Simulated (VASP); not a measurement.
# A VASP study of HfCr (r2SCAN): structure first, properties next, part 3 of 5

Aim: relax HfCr, then compute properties on the relaxed cell. The cell is invented: it takes the structure of a Materials Project entry for HfTi (space group 187 there), with some of its atoms replaced by other elements, volume scaled by an estimate. It may not be a known or stable phase. Left out of this account: 6 further runs (self-consistent run: a volume scan without its fit).

VASP 6.6.1, plane waves and PAW; the level of theory is named at each step.

Still holding for the runs below: The cell holds one magnetic atom, so no antiferromagnetic order fits into it. The k-mesh is coarse for a metal.

So far, moment of the cell, from the last line of the log (μB): step 2 (rough relaxation of the start cell) 2.94; step 3 (relaxing cell and atoms (r2SCAN)) 2.81. The relaxed cell has a = 3.112, c = 4.471 Å (conventional setting).

## Step 4: Density, ELF and potential (r2SCAN)

Level of this step: r2SCAN, spin-polarised from a ferromagnetic start (one magnetic atom a cell); plane waves and PAW (Hf_pv, Cr_pv); invented cell (VASP).

A single point on the relaxed cell gives a clean self-consistent state, with density, ELF and potential written out.

The input, INCAR:

```
SYSTEM = HfCr
PREC = Accurate
ENCUT = 400
EDIFF = 1E-06
NELM = 100
ISMEAR = 0
SIGMA = 0.05
LREAL = .FALSE.
ALGO = Normal
METAGGA = R2SCAN
LASPH = .TRUE.
NBANDS = 18
ISPIN = 2
MAGMOM = 0 3
LMAXMIX = 4
LORBIT = 11
LWAVE = .FALSE.
LCHARG = .TRUE.
ISIF = 2
LELF = .TRUE.
LVHAR = .TRUE.
```

The input, POSCAR:

```
HfCr
1.0
    3.1122324835      0.0000000000      0.0000000000
   -1.5561162418      2.6952733274      0.0000000000
    0.0000000000      0.0000000000      4.4709310755
Hf Cr
1 1
Direct
    0.6666666700      0.3333333300      0.5000000000
    0.3333333300      0.6666666700      0.0000000000
```

The input, KPOINTS:

```
Automatic mesh
0
Gamma
8 8 5
0 0 0
```

PAW data sets: Hf_pv and Cr_pv (PBE family, release 64).

The run is started by

```console
$ mpirun -np 1 vasp_std
```

What it wrote:

```text
[... set-up lines as in an earlier step ...]
 entering main loop
       N       E                     dE             d eps       ncg     rms          rms(c)
DAV:   1     0.928206149864E+02    0.92821E+02   -0.11513E+04  2160   0.107E+03
DAV:   2    -0.607164556375E+02   -0.15354E+03   -0.15050E+03  2294   0.333E+02
DAV:   3    -0.659520476344E+02   -0.52356E+01   -0.51410E+01  2548   0.600E+01
DAV:   4    -0.660457416423E+02   -0.93694E-01   -0.93569E-01  2760   0.772E+00
DAV:   5    -0.660484491729E+02   -0.27075E-02   -0.27049E-02  3024   0.104E+00    0.680E+01
DAV:   6    -0.665865262693E+02   -0.53808E+00   -0.10007E+02  2344   0.600E+01    0.293E+01
DAV:   7    -0.637077242618E+02    0.28788E+01   -0.15801E+02  2672   0.622E+01    0.500E+01
DAV:   8    -0.586449644039E+02    0.50628E+01   -0.27901E+01  2646   0.222E+01    0.111E+01
DAV:   9    -0.589054270073E+02   -0.26046E+00   -0.97730E-01  2390   0.619E+00    0.840E+00
DAV:  10    -0.590096590690E+02   -0.10423E+00   -0.32246E-01  2872   0.313E+00    0.523E+00
DAV:  11    -0.592714405299E+02   -0.26178E+00   -0.85139E-01  2684   0.351E+00    0.313E+00
DAV:  12    -0.593425613596E+02   -0.71121E-01   -0.27423E-01  2720   0.224E+00    0.303E+00
DAV:  13    -0.594045463694E+02   -0.61985E-01   -0.34213E-01  2558   0.213E+00    0.163E+00
DAV:  14    -0.594078986120E+02   -0.33522E-02   -0.38302E-02  2382   0.126E+00    0.211E+00
DAV:  15    -0.594112182970E+02   -0.33197E-02   -0.38744E-02  2614   0.847E-01    0.739E-01
DAV:  16    -0.594094950479E+02    0.17232E-02   -0.18831E-02  2638   0.663E-01    0.575E-01
DAV:  17    -0.594115035945E+02   -0.20085E-02   -0.26218E-02  2482   0.678E-01    0.366E-01
DAV:  18    -0.594120821355E+02   -0.57854E-03   -0.22238E-03  2424   0.247E-01    0.195E-01
DAV:  19    -0.594119877283E+02    0.94407E-04   -0.27385E-03  2564   0.207E-01    0.159E-01
DAV:  20    -0.594121137966E+02   -0.12607E-03   -0.34366E-04  2346   0.900E-02    0.697E-02
DAV:  21    -0.594121221391E+02   -0.83425E-05   -0.21428E-05  2898   0.247E-02    0.284E-02
DAV:  22    -0.594121240320E+02   -0.18929E-05   -0.21804E-05  2508   0.198E-02    0.187E-02
DAV:  23    -0.594121293240E+02   -0.52920E-05   -0.40383E-06  2292   0.842E-03    0.134E-02
DAV:  24    -0.594121319821E+02   -0.26581E-05   -0.33447E-07  1192   0.377E-03    0.860E-03
DAV:  25    -0.594121255167E+02    0.64654E-05   -0.29167E-06  1754   0.743E-03    0.443E-03
DAV:  26    -0.594121284019E+02   -0.28852E-05   -0.65834E-07  1168   0.389E-03    0.204E-03
DAV:  27    -0.594121304859E+02   -0.20841E-05   -0.97397E-08  1152   0.177E-03    0.102E-03
DAV:  28    -0.594121298294E+02    0.65656E-06   -0.19731E-08  1150   0.829E-04
   1 F= -.59412130E+02 E0= -.59411057E+02  d E =-.214484E-02  mag=     2.8116
```

Elapsed: 3.7 min, on 1 MPI rank of AMD EPYC 7R43, shared host; peak memory 0.12 GiB.

From OUTCAR (step 4):

```text
  LATTYP: Found a hexagonal cell.
 ALAT       =     3.1122324835
 C/A-ratio  =     1.4365671907

The static configuration has the point symmetry D_3h.

 Found     30 irreducible k-points:

   ENCUT  =  400.0 eV  29.40 Ry    5.42 a.u.   5.08  5.08  7.29*2*pi/ulx,y,z

   NELECT =      22.0000    total number of electrons

 E-fermi :   5.8997

 spin component 1
 k-point     1 :       0.0000    0.0000    0.0000
  band No.  band energies     occupation
    ...
      8       2.3126      1.00000
      9       4.5428      1.00000
     10       4.5429      1.00000
     11       4.7303      1.00000
     12       4.7304      1.00000
     13       6.5045      0.00000
     14       7.2502      0.00000
     15       7.5601      0.00000
     16       8.0851      0.00000
     17       8.0852      0.00000
    ...

 k-point     2 :       0.1250   -0.0000    0.0000
  band No.  band energies     occupation
    ...
      8       2.5825      1.00000
      9       4.3588      1.00000
     10       4.4874      1.00000
     11       4.6396      1.00000
     12       4.7113      1.00000
     13       6.6256      0.00000
     14       6.8200      0.00000
     15       7.5568      0.00000
     16       7.7778      0.00000
     17       8.5554      0.00000
    ...

 k-point     3 :       0.2500   -0.0000    0.0000
  band No.  band energies     occupation
    ...
      8       3.0227      1.00000
      9       3.8633      1.00000
     10       4.0468      1.00000
     11       4.4276      1.00000
     12       5.1450      1.00000
     13       6.2800      0.00000
     14       6.6084      0.00000
     15       7.5543      0.00000
     16       7.8796      0.00000
     17       9.8922      0.00000
    ...

 k-point     4 :       0.3750   -0.0000    0.0000
  band No.  band energies     occupation
    ...
      8       2.9422      1.00000
      9       3.2542      1.00000
     10       4.0859      1.00000
     11       4.2249      1.00000
     12       5.6285      1.00000
     13       6.0068      0.00122
     14       6.5792      0.00000
     15       7.5405      0.00000
     16       8.5201      0.00000
     17      10.8219      0.00000
    ...

  Total       -0.0068995     -0.0068995     -0.0159094      0.0000000      0.0000000     -0.0000000
  in kB       -0.2947528     -0.2947530     -0.6796607      0.0000000      0.0000000     -0.0000000
  external PRESSURE =      -0.4230555 kB  Pullay stress =       0.0000000 kB

  energy-cutoff  :      400.00
  volume of cell :       37.50
      direct lattice vectors                 reciprocal lattice vectors
     3.112232484  0.000000000  0.000000000     0.321312757  0.185509943  0.000000000
    -1.556116242  2.695273327  0.000000000     0.000000000  0.371019885  0.000000000
     0.000000000  0.000000000  4.470931076     0.000000000  0.000000000  0.223667058

 POSITION                                       TOTAL-FORCE (eV/Angst)
 -----------------------------------------------------------------------------------
      1.55612      0.89842      2.23547         0.000000     -0.000000      0.000000
     -0.00000      1.79685      0.00000        -0.000000      0.000000      0.000000
 -----------------------------------------------------------------------------------
    total drift:                                0.000024     -0.000006     -0.000000

  FREE ENERGIE OF THE ION-ELECTRON SYSTEM (eV)
  ---------------------------------------------------
  free  energy   TOTEN  =       -59.4121298294 eV

  energy  without entropy=      -59.4099849905  energy(sigma->0) =      -59.41105741

 total charge
# of ion       s       p       d       tot
------------------------------------------
    1        0.421   6.448   1.576   8.445
    2        0.544   6.222   4.058  10.824
--------------------------------------------------
tot          0.965  12.670   5.635  19.270

[... 4 parts as in an earlier step ...]

[... 11 further parts left out ...]
```

With spin, VASP writes an ELF for each channel.

This step gave:

* SCF cycles: 28
* free energy (TOTEN): -59.4121 eV
* energy at zero smearing: -59.4111 eV
* pressure: -0.04231 GPa

Valence electrons inside each PAW sphere by angular momentum. Sphere charges, by row:

```
atom  s (e)  p (e)  d (e)  tot (e)
 Hf1  0.421  6.448  1.576    8.445
 Cr2  0.544  6.222  4.058    10.82
```

Spin density in the ac plane at fractional y = 0.333, with atoms of Hf within 0.2 Å of it.

Ten even steps from '_' (-0.07 e/Å³) to '@' (0.20 e/Å³):
```
**##@@@@%%##++==--::::::::::--==
++####%%##**++----::::::::::--==
++++******++==--::::....::::--==
====++++====----::::......::::--
--------------::::........::::--
::----------::::....____....::::
::::::::::::::::..________..::::
::::....::::::::....______..::::
................................
................................
____......______________________
____......______________________
................................
................................
::::....::::::::....______..::::
::::::::::::::::..________..::::
::----------::::....____....::::
--------------::::........::::--
====++++====----::::......::::--
++++******++==--::::....::::--==
++####%%##**++----::::::::::--==
**##@@@@%%##++==--::::::::::--==
**%%@@@@@@##++==--::::::::::--++
```
Columns run along a (3.1 Å), rows up along c (4.5 Å). Atoms in or near the plane, at fractional coordinates: Hf at (0.67, 0.50).

Valence density in the ac plane at fractional y = 0.333, with atoms of Hf within 0.2 Å of it. It is the smooth field of the valence electrons, not physical close to the nuclei.

Values in e/Å³, 20 rows by 16 columns, each cell a mean:
```
0.3 0.4 0.5 0.5 0.4 0.3 0.2 0.2 0.2 0.2 0.2 0.2 0.2 0.2 0.2 0.2
0.2 0.3 0.3 0.4 0.3 0.3 0.2 0.2 0.2 0.2 0.2 0.2 0.2 0.2 0.2 0.2
0.2 0.2 0.3 0.3 0.2 0.2 0.2 0.2 0.2 0.2 0.2 0.2 0.2 0.2 0.2 0.2
0.2 0.2 0.2 0.2 0.2 0.2 0.2 0.2 0.2 0.2 0.2 0.2 0.2 0.2 0.2 0.2
0.2 0.2 0.2 0.2 0.2 0.2 0.2 0.2 0.2 0.3 0.3 0.3 0.3 0.2 0.2 0.2
0.2 0.2 0.2 0.2 0.2 0.2 0.2 0.3 0.4 0.6 0.7 0.7 0.6 0.4 0.3 0.2
0.2 0.2 0.2 0.2 0.2 0.2 0.3 0.5 0.9 1.3 1.7 1.7 1.5 1.0 0.6 0.3
0.3 0.2 0.2 0.2 0.2 0.3 0.5 0.9 1.7 2.4 2.8 2.9 2.6 2.0 1.2 0.6
0.4 0.2 0.2 0.2 0.2 0.3 0.6 1.4 2.4 3.1 3.4 3.5 3.3 2.6 1.7 0.8
0.4 0.2 0.2 0.2 0.2 0.3 0.7 1.6 2.6 3.3 3.5 3.6 3.5 2.9 1.9 0.9
0.4 0.2 0.2 0.2 0.2 0.3 0.6 1.4 2.4 3.1 3.4 3.5 3.3 2.7 1.7 0.8
0.3 0.2 0.2 0.2 0.2 0.3 0.5 1.0 1.8 2.5 2.9 3.0 2.7 2.0 1.2 0.6
0.2 0.2 0.2 0.2 0.2 0.2 0.3 0.6 1.0 1.5 1.9 1.9 1.7 1.2 0.7 0.4
0.2 0.2 0.2 0.2 0.2 0.2 0.2 0.3 0.4 0.6 0.8 0.8 0.7 0.5 0.3 0.2
0.2 0.2 0.2 0.2 0.2 0.2 0.2 0.2 0.2 0.3 0.3 0.3 0.3 0.3 0.2 0.2
0.2 0.2 0.2 0.2 0.2 0.2 0.2 0.2 0.2 0.2 0.2 0.2 0.2 0.2 0.2 0.2
0.2 0.2 0.2 0.3 0.2 0.2 0.2 0.2 0.2 0.2 0.2 0.2 0.2 0.2 0.2 0.2
0.2 0.3 0.3 0.3 0.3 0.3 0.2 0.2 0.2 0.2 0.2 0.2 0.2 0.2 0.2 0.2
0.3 0.3 0.4 0.5 0.4 0.3 0.2 0.2 0.2 0.2 0.2 0.2 0.2 0.2 0.2 0.2
0.3 0.4 0.5 0.6 0.5 0.4 0.3 0.2 0.2 0.2 0.2 0.2 0.2 0.2 0.2 0.2
```
Columns run along a (3.1 Å), rows up along c (4.5 Å). Atoms in or near the plane, at fractional coordinates: Hf at (0.67, 0.50).

ELF of up spins in the ac plane at fractional y = 0.333, with atoms of Hf within 0.2 Å of it. It is the smooth field of the valence electrons, not physical close to the nuclei.

Values, 20 rows by 16 columns, each cell a mean:
```
0.18 0.18 0.20 0.20 0.19 0.19 0.20 0.25 0.32 0.37 0.40 0.41 0.39 0.35 0.27 0.20
0.21 0.20 0.20 0.21 0.21 0.21 0.24 0.29 0.33 0.36 0.38 0.38 0.37 0.35 0.31 0.24
0.26 0.24 0.23 0.23 0.24 0.26 0.29 0.32 0.32 0.31 0.30 0.30 0.31 0.32 0.32 0.30
0.32 0.31 0.30 0.30 0.31 0.32 0.32 0.28 0.23 0.19 0.16 0.16 0.17 0.21 0.27 0.31
0.33 0.39 0.40 0.40 0.39 0.35 0.27 0.19 0.14 0.12 0.12 0.12 0.12 0.13 0.16 0.24
0.24 0.38 0.45 0.46 0.41 0.29 0.18 0.15 0.20 0.26 0.29 0.30 0.28 0.22 0.16 0.16
0.16 0.27 0.41 0.43 0.33 0.19 0.17 0.28 0.41 0.46 0.46 0.46 0.47 0.44 0.32 0.19
0.16 0.17 0.30 0.33 0.22 0.15 0.25 0.44 0.50 0.40 0.28 0.26 0.36 0.48 0.48 0.31
0.19 0.13 0.22 0.25 0.16 0.15 0.33 0.49 0.42 0.19 0.05 0.04 0.13 0.36 0.50 0.39
0.20 0.12 0.19 0.21 0.14 0.16 0.35 0.49 0.35 0.09 0.00 0.00 0.04 0.27 0.48 0.41
0.19 0.13 0.21 0.24 0.15 0.15 0.33 0.49 0.41 0.17 0.04 0.03 0.11 0.34 0.49 0.40
0.16 0.17 0.29 0.32 0.21 0.15 0.26 0.45 0.49 0.37 0.25 0.23 0.33 0.47 0.48 0.32
0.16 0.25 0.39 0.42 0.31 0.18 0.18 0.31 0.44 0.47 0.45 0.45 0.47 0.46 0.36 0.21
0.23 0.37 0.46 0.46 0.40 0.28 0.17 0.16 0.22 0.29 0.33 0.33 0.31 0.24 0.17 0.15
0.33 0.39 0.42 0.42 0.40 0.35 0.26 0.17 0.13 0.12 0.13 0.13 0.12 0.12 0.15 0.22
0.33 0.33 0.32 0.31 0.32 0.33 0.32 0.28 0.22 0.17 0.15 0.14 0.16 0.20 0.26 0.31
0.27 0.24 0.23 0.23 0.24 0.26 0.29 0.32 0.32 0.30 0.28 0.28 0.29 0.31 0.32 0.30
0.21 0.20 0.20 0.21 0.21 0.22 0.24 0.29 0.34 0.36 0.37 0.37 0.37 0.35 0.31 0.25
0.18 0.19 0.20 0.20 0.19 0.19 0.21 0.25 0.32 0.37 0.40 0.40 0.39 0.35 0.27 0.21
0.17 0.18 0.19 0.20 0.19 0.18 0.19 0.24 0.31 0.37 0.40 0.41 0.39 0.34 0.26 0.19
```
Columns run along a (3.1 Å), rows up along c (4.5 Å). Atoms in or near the plane, at fractional coordinates: Hf at (0.67, 0.50).

In this run the pressure is -0.04 GPa, small enough to go on.

(Continued in part 4 of 5.)

[Lines on the potential files, build, host, timing and source positions are cut from VASP's logs without a mark.]

[Logs are printed without paths, hosts, clocks, repeated set-up lines and the standing remarks that a program may print on its own settings, such as how far it seeks lower states.]

[Hosts, paths, dates, database ids (printed as entryN), source tags and the programs' standing remarks are cut or masked in the printed files.]

[A measured line is paired with the nearest computed mode of its activity, which favours agreement.]

[In band tables of VASP the shares of atoms and orbitals are scaled to a sum of 1 inside the atoms' spheres.]
